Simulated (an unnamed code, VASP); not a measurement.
GaF in VASP and in the unnamed code

The input INCAR:

```
PREC = Accurate
ENCUT = 600
EDIFF = 1E-6
ISMEAR = -1
SIGMA = 0.05
LREAL = False
LASPH = True
NELM = 100
ALGO = Normal
ISIF = 3
LWAVE = False
LCHARG = False
GGA = RE
IVDW = 12
IBRION = 2
NSW = 40
EDIFFG = -0.01
```

The input KPOINTS:

```
regular mesh
0
Gamma
  9 9 9
```

POSCAR

```
GaF
1.0
    0.0000000000      2.5769602800      2.5769602800
    2.5769602800      0.0000000000      2.5769602800
    2.5769602800      2.5769602800      0.0000000000
Ga F
1 1
Direct
    0.2500000000      0.2500000000      0.2500000000
    0.0000000000      0.0000000000      0.0000000000
```

input.yaml

```yaml
crystal:
  lattice:
    - [0.0, 2.57696028, 2.57696028]
    - [2.57696028, 0.0, 2.57696028]
    - [2.57696028, 2.57696028, 0.0]
  atoms:
    - { symbol: Ga, position: [0.25, 0.25, 0.25] }
    - { symbol: F, position: [0.0, 0.0, 0.0] }
hamiltonian:
  xc: revpbe
  pseudopotentials: { kind: paw }
  dispersion: d3bj
kpoints:
  mp_grid: { grid: [9, 9, 9] }
scf:
  occupations: { method: fermi_dirac, width: 0.05 }
output:
  forces: true
  stress: true
  eigenvalues: true
relax:
  f_tol: 0.01
  max_steps: 40
  cell: { stress_tol: 0.05 }
```

The cell was built by a generator and needn't be a form met in nature.

Alike in both runs: task relaxation of cell and atoms; functional revPBE; dispersion D3(BJ); k mesh 9 × 9 × 9; occupations fermi-dirac, width 0.05 eV; no spin polarisation.

|  | VASP | unnamed code |
| --- | --- | --- |
| version | VASP 6.6.1 | unnamed code |
| potentials or method | VASP PAW PBE potentials, release 64 (Ga_d, F) | unnamed-code PAW |
| plane-wave cutoff (eV) | 600 | 420 |
| valence electrons in the cell | 20 | 20 |

|  | VASP | unnamed code | unnamed code less VASP |
| --- | --- | --- | --- |
| gap on the k mesh at the Fermi level, each at its own relaxed structure (eV) | 2.72 | 2.75 | +0.021 |
| relaxed volume (Å³/atom) | 24.58 | 24.70 | +0.123 |
| relaxed cell length with the largest relative difference (Å) | 4.112 | 4.119 | +0.0068 |
| energy change over the relaxation (meV/atom) | -368 | -374 | -6.2 |

Caveats: the volume moved by over 15 %; the PAW data sets were made with another functional, which shifts forces and pressure a little (VASP); an odd mesh through Γ misses points on the zone boundary, where band edges often lie (VASP); odd divisions of the mesh miss points on the zone boundary, where band edges often lie, so the gap on the mesh can be too wide (unnamed code); the plane-wave basis is chosen anew once the cell has moved, so the energies of steps on either side of that aren't comparable (unnamed code); the PAW data sets come from PBE, with cores solved anew for the run's functional, which leaves a small shift of forces and pressure (unnamed code).

Time and hardware:

|  | VASP | unnamed code |
| --- | --- | --- |
| wall time | not given | 16 s |
| run on | 1 core | 2 threads |
| processor | AMD EPYC 7R13 (Zen 3) | Arm Neoverse V2 |
| launch command | `mpirun -np 1 vasp_std > vasp.out` | `dft run input.yaml --threads 2 --pin off --max-ram 5632MiB --backend cpu --events-out ev --progress --plain --runs-dir out` |

Each run was timed once on a host shared with other jobs, which can slow it. The unnamed code's time covers its whole relaxation, of 12 steps. The unnamed code was a development build.
